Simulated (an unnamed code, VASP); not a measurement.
## Cross-check of ZnBr2 between VASP and the unnamed code

Aim: how closely do two programs agree when they are given the same cell, functional and k mesh? The cell is generated by rule, not measured, and may not be a known phase. The cell is taken from a series of runs on this material, whose earlier steps may have relaxed, scaled, displaced or heated it; both programs get it as it stands.

Method: plane waves, with VASP 6.6.1 beside it; PBE, in the unnamed code.

The structure was built from a prototype and need not be the compound's stable phase.

## Step 1: Starting point

It takes space group P4_2/nmc (No. 137, tetragonal). Conventional cell: a = 3.916 Å, b = 3.916 Å, c = 13.419 Å, α = 90.00°, β = 90.00°, γ = 90.00°. Nearest to Zn lie 4 Br at 2.45 Å. Br has 2 Zn at 2.45 Å nearest. Farther neighbours and most contacts between anions are not listed.

## Step 2: unnamed code: zone-centre phonons, PBE

The unnamed code runs on its default PAW (the set named soft_2) files.

Second derivatives magnify differences that forces hide, and they need a tight electronic threshold.

input.yaml

```yaml
crystal:
  lattice:
    - [3.9162592004, 0.0, 0.0]
    - [0.0, 3.9162592004, 0.0]
    - [0.0, 0.0, 13.4194356963]
  atoms:
    - { symbol: Zn, position: [0.5, 0.5, 0.5] }
    - { symbol: Zn, position: [0.0, 0.0, 0.0] }
    - { symbol: Br, position: [0.0, 0.5, 0.889740833] }
    - { symbol: Br, position: [0.5, 0.0, 0.110259167] }
    - { symbol: Br, position: [0.0, 0.5, 0.389740833] }
    - { symbol: Br, position: [0.5, 0.0, 0.610259167] }
kpoints:
  mp_grid: { grid: [6, 6, 2] }
hamiltonian:
  xc: pbe
scf:
  occupations: { method: fixed }
output:
  eigenvalues: true
phonons:
  method: dfpt
  dielectric: true
  rigid_motions: translations
  raman: true
```

Command:

```bash
dft run input.yaml --threads 4 --pin off --max-ram 7168MiB --backend cpu --events-out ev --progress --plain --runs-dir out
```

Numbers of over 12 decimals in the logs are rounded to 6 here.

What it wrote:

```text
Engine: dft, aarch64-unknown-linux-gnu
Pseudopotentials: kind: paw
Pseudopotential: Zn, paw, valence charge 12, recommended cutoff 420 eV (normal), Zn.paw
Pseudopotential: Br, paw, valence charge 7, recommended cutoff 420 eV (normal), Br.paw
Functional definition: PBE
  parameter kappa = 0.804
  parameter beta = 0.066725
  exchange = pbe_x(kappa = kappa, mu = beta*pi^2/3)
  correlation = pbe_c(beta = beta)
Crystal: 6 atoms, lattice volume = 205.815 Å³
Basis set: ecut = 420 eV, 4069 PW (Γ), exchange–correlation on 60×60×180 points (8 copies of the dense FFT grid, shifted against one another)
Bands: 32, of which v1, the nominal top of the filled ones, is band 26 counted from 1 (25 counted from 0)
Symmetry: 16 space group operations
k-points: 40 of 72 (irreducible under 1 space group operation, time reversal used)
Non-local potential: Zn, projectors of the file, l = 0: 2, l = 1: 2, l = 2: 3, l = 3: 1
Non-local potential: Br, projectors of the file, l = 0: 2, l = 1: 2, l = 2: 2
PAW form: soft (Blöchl's): semilocal exchange-correlation on the pseudo side does not see the compensation charge
PAW one-centre angular grid: Zn, 590 points (default); XC on 64 Gauss nodes
PAW one-centre angular grid: Br, 110 points (default); XC on 64 Gauss nodes
Initial density: superposition of atomic densities (neutral atoms: chi_scale 0, normalization atom), corrected by the library's trained network
Initial wavefunctions: pseudopotential atomic-orbital guess
Functional: x = pbe(κ = 0.804, μ = 0.219515), c = pbe(β = 0.066725)
SCF iter   1: F=—  HF=-17776.206729 eV  |F-HF|=—  |Δ(HF+E_count)|=         —  Δρ=6.21e-4  dr2=1.93e-3  ethr=1.77e-3  ⟨swp⟩=6.0  Hψ=5409  notcnv=0  defer=159
preconditioner: auto → Resta (q_TF=auto, 2.169 Å⁻¹)  ε∞=3.9  [insulator: Δε(μ)=3.053 eV  Ē_g=10.944 eV  n_scr=36 (ndim 8)  ℏωp=18.7 eV  f_vac=0.196  ε∞_Penn≈3.9]
SCF iter   2: F=—  HF=-17776.207751 eV  |F-HF|=—  |Δ(HF+E_count)|=   1.02e-3  Δρ=2.96e-4  dr2=3.84e-4  ethr=3.72e-6  ⟨swp⟩=3.1  Hψ=3252  notcnv=0  defer=160
SCF iter   3: F=—  HF=-17776.207858 eV  |F-HF|=—  |Δ(HF+E_count)|=   1.08e-4  Δρ=2.21e-4  dr2=1.37e-4  ethr=7.39e-7  ⟨swp⟩=2.0  Hψ=2081  notcnv=0  defer=160
SCF iter   4: F=—  HF=-17776.207903 eV  |F-HF|=—  |Δ(HF+E_count)|=   4.40e-5  Δρ=8.37e-5  dr2=1.79e-5  ethr=2.63e-7  ⟨swp⟩=2.0  Hψ=2099  notcnv=0  defer=160
SCF iter   5: F=—  HF=-17776.207908 eV  |F-HF|=—  |Δ(HF+E_count)|=   5.67e-6  Δρ=3.70e-5  dr2=4.59e-6  ethr=3.45e-8  ⟨swp⟩=2.0  Hψ=1957  notcnv=0  defer=135
SCF iter   6: F=—  HF=-17776.208006 eV  |F-HF|=—  |Δ(HF+E_count)|=   9.76e-5  Δρ=6.81e-6  dr2=8.81e-8  ethr=8.83e-9  ⟨swp⟩=2.2  Hψ=2108  notcnv=0  defer=109
SCF iter   7: F=—  HF=-17776.208006 eV  |F-HF|=—  |Δ(HF+E_count)|=   2.65e-7  Δρ=1.66e-6  dr2=6.28e-9  ethr=1.69e-10  ⟨swp⟩=2.1  Hψ=2213  notcnv=0  defer=116
SCF iter   8: F=—  HF=-17776.208006 eV  |F-HF|=—  |Δ(HF+E_count)|=   1.45e-8  Δρ=4.63e-7  dr2=4.67e-10  ethr=1.21e-11  ⟨swp⟩=2.3  Hψ=2123  notcnv=0  defer=117
SCF iter   9: F=-17776.208006 eV  HF=-17776.208006 eV  |F-HF|=7.28e-12  |Δ(HF+E_count)|=  2.26e-10  Δρ=7.79e-8  dr2=2.51e-11  ethr=1.00e-12  ⟨swp⟩=15.3  Hψ=9783  notcnv=0
SCF 1 converged in 9 iterations: F = -17776.208006 eV  dr2 = 2.51e-11
  greatest PAW one-centre occupation: 0.986 electrons in one spin orbital (limit 2), on the Zn atom at site 1 (counted from 0), in its partial waves of l = 2
DFPT response loops at Γ: preconditioner auto → none (the input reference at scf.mixing.eps_inf says where Resta's filter doesn't serve); β = 0.50; Broyden in place of MSR1
── the response to a field inside a basis, on 10×10×4 k-points: an SCF that follows is theirs, and a resumed run solves both again ──
Bands: 27, of which v1, the nominal top of the filled ones, is band 26 counted from 1 (25 counted from 0)
k-points: 30 of 400
Initial density: handed on by an earlier stage of this run
Initial wavefunctions: pseudopotential atomic-orbital guess (no wavefunctions were taken with the density)
Eigensolver: Dense (30 Hₖ)
SCF iter   1: F=—  HF=-17776.158766 eV  |F-HF|=—  |Δ(HF+E_count)|=         —  Δρ=1.91e-4  dr2=3.14e-5  ethr=1.00e-1
preconditioner: auto → Resta (q_TF=auto, 2.169 Å⁻¹)  ε∞=5.0  [insulator: Δε(μ)=3.257 eV  Ē_g=9.353 eV  n_scr=36 (ndim 8)  ℏωp=18.7 eV  f_vac=0.194  ε∞_Penn≈5.0]
SCF iter   2: F=—  HF=-17776.158789 eV  |F-HF|=—  |Δ(HF+E_count)|=   2.28e-5  Δρ=9.88e-5  dr2=8.65e-6  ethr=6.05e-8
SCF iter   3: F=—  HF=-17776.158798 eV  |F-HF|=—  |Δ(HF+E_count)|=   8.74e-6  Δρ=2.20e-5  dr2=5.98e-7  ethr=1.66e-8
SCF iter   4: F=—  HF=-17776.158798 eV  |F-HF|=—  |Δ(HF+E_count)|=   3.09e-7  Δρ=6.50e-6  dr2=7.87e-8  ethr=1.15e-9
SCF iter   5: F=—  HF=-17776.158798 eV  |F-HF|=—  |Δ(HF+E_count)|=   7.78e-8  Δρ=1.50e-6  dr2=6.99e-9  ethr=1.51e-10
SCF iter   6: F=—  HF=-17776.158798 eV  |F-HF|=—  |Δ(HF+E_count)|=   6.60e-9  Δρ=3.54e-7  dr2=3.35e-10  ethr=1.34e-11
SCF iter   7: F=-17776.158798 eV  HF=-17776.158798 eV  |F-HF|=5.46e-11  |Δ(HF+E_count)|=  6.91e-10  Δρ=8.65e-8  dr2=2.03e-11  ethr=1.00e-12
SCF 1 converged in 7 iterations: F = -17776.158798 eV  dr2 = 2.03e-11
  greatest PAW one-centre occupation: 0.986 electrons in one spin orbital (limit 2), on the Zn atom at site 0 (counted from 0), in its partial waves of l = 2
[...]
ASR residual: 7.844e-5 → 0.000e0 eV/Å²; symmetrization residual: 1.375e-5 eV/Å²
  ASR residual per site (eV/Å²): 2.15e-5 2.15e-5 7.84e-5 7.84e-5 7.84e-5 7.84e-5
  Γ frequencies (cm⁻¹): 0.00 0.00 0.00 6.01 6.01 11.80 57.25 57.25 57.61 57.61 143.48 143.97 168.92 168.92 169.30 169.30 226.37 238.13
  ε∞ (high-frequency dielectric tensor):
        3.340065     0.000000     0.000000
        0.000000     3.340065     0.000000
        0.000000     0.000000     2.691489
  ε⁰ (static dielectric tensor: ions relaxed, cell fixed):
        6.683443    -0.000000    -0.000000
       -0.000000     6.683443     0.000000
       -0.000000     0.000000     2.980051
  ε⁰ − ε∞ (ionic part):
        3.343378    -0.000000    -0.000000
       -0.000000     3.343378     0.000000
       -0.000000     0.000000     0.288562
  softest optical mode at Γ: 6.01 cm⁻¹; the repairs (sum rule, projections) moved no ω² at Γ by more than (1.14 cm⁻¹)²
  Born effective charges Z* (e; rows j = field, columns β = displacement):
    site 0:
         2.26310    0.00000    0.00000
         0.00000    2.26310    0.00000
         0.00000   -0.00000    1.19783
    site 1:
         2.26310    0.00000   -0.00000
         0.00000    2.26310   -0.00000
         0.00000    0.00000    1.19783
    site 2:
        -0.48411   -0.00000   -0.00000
        -0.00000   -1.77898    0.00000
         0.00000    0.00000   -0.59891
    site 3:
        -1.77898    0.00000    0.00000
         0.00000   -0.48411    0.00000
        -0.00000    0.00000   -0.59891
    site 4:
        -1.77898    0.00000    0.00000
         0.00000   -0.48411    0.00000
         0.00000   -0.00000   -0.59891
    site 5:
        -0.48411   -0.00000   -0.00000
        -0.00000   -1.77898    0.00000
         0.00000    0.00000   -0.59891
  Z* charge neutrality: 1.196e-2 e pre-enforcement
  solved inside a basis spanned on kpoints, on 10×10×4 k-points: ε∞ is read to err by 1.4e-2, Z* by 1.5e-2 e (field_mesh: kpoints solves on kpoints); Z* is corrected for what the basis lacks
  Raman tensors (in the event stream and the table raman_tensors.tsv): an entry may err by 1.7e-1 Å², one of the second-order susceptibility by 3.3e-19 pm/V (basis, points and sum rule); their sum over the sites missed zero by 4.441e-16 Å² ahead of its enforcement
  optical modes at Γ without the LO–TO term, one row a degenerate level:
      ω (cm⁻¹)  modes    IR ((D/Å)²/amu)  static Raman (Å⁴/amu)  depolarisation
          6.01      2             0.0000                 0.0000               —
         11.80      1             0.0000                 0.0008           0.750
         57.25      2             0.9418                 0.0000               —
         57.61      2             0.0000                 4.3052           0.750
        143.48      1             0.0000                 0.0000               —
        143.97      1             0.0000                62.2035           0.038
        168.92      2            10.2131                 0.0000               —
        169.30      2             0.0000                 0.1976           0.750
        226.37      1             1.4269                 0.0000               —
        238.13      1             0.0000                 0.2403           0.750
  optical modes at Γ + LO–TO along q̂ = [1.0000, 0.0000, 0.0000]:
      ω (cm⁻¹)  modes    IR ((D/Å)²/amu)  static Raman (Å⁴/amu)  depolarisation
          6.01      2             0.0000                 0.0000               —
         11.80      1             0.0000                 0.0008           0.750
         57.25      1             0.4709                 0.0000               —
         57.61      2             0.0000                 4.3052           0.750
         64.52      1             0.1705                 0.0000               —
        143.48      1             0.0000                 0.0000               —
        143.97      1             0.0000                62.2035           0.038
        168.92      1             5.1065                 0.0000               —
        169.30      2             0.0000                 0.1976           0.750
        212.02      1             5.4069                 0.0000               —
        226.37      1             1.4269                 0.0000               —
        238.13      1             0.0000                 0.2403           0.750
  optical modes at Γ + LO–TO along q̂ = [0.0000, 1.0000, 0.0000]:
      ω (cm⁻¹)  modes    IR ((D/Å)²/amu)  static Raman (Å⁴/amu)  depolarisation
          6.01      2             0.0000                 0.0000               —
         11.80      1             0.0000                 0.0008           0.750
         57.25      1             0.4709                 0.0000               —
         57.61      2             0.0000                 4.3052           0.750
         64.52      1             0.1705                 0.0000               —
        143.48      1             0.0000                 0.0000               —
        143.97      1             0.0000                62.2035           0.038
        168.92      1             5.1065                 0.0000               —
        169.30      2             0.0000                 0.1976           0.750
        212.02      1             5.4069                 0.0000               —
        226.37      1             1.4269                 0.0000               —
        238.13      1             0.0000                 0.2403           0.750
  optical modes at Γ + LO–TO along q̂ = [0.0000, 0.0000, 1.0000]:
      ω (cm⁻¹)  modes    IR ((D/Å)²/amu)  static Raman (Å⁴/amu)  depolarisation
          6.01      2             0.0000                 0.0000               —
         11.80      1             0.0000                 0.0008           0.750
         57.25      2             0.9418                 0.0000               —
         57.61      2             0.0000                 4.3052           0.750
        143.48      1             0.0000                 0.0000               —
        143.97      1             0.0000                62.2035           0.038
        168.92      2            10.2131                 0.0000               —
        169.30      2             0.0000                 0.1976           0.750
        238.13      1             0.0000                 0.2403           0.750
        238.19      1             1.4269                 0.0000               —
[key lines of the parts left out:]
SCF converged after 9 iterations
Free energy (F): -17776.208006 eV
Fermi energy:    0.764086 eV
```

Elapsed: 6.3 min, on 4 threads of Arm Neoverse V2, shared host.

(Part 1 of 3 ends here.)

[Lines on the potential files, build, host, timing and source positions are cut from VASP's logs without a mark.]

[Logs are printed without paths, hosts, clocks, repeated set-up lines and the standing remarks that a program may print on its own settings, such as how far it seeks lower states.]

[Hosts, paths, dates, database ids (printed as entryN), source tags and the programs' standing remarks are cut or masked in the printed files.]

[VASP runs that did not converge can be left out without a line of their own.]
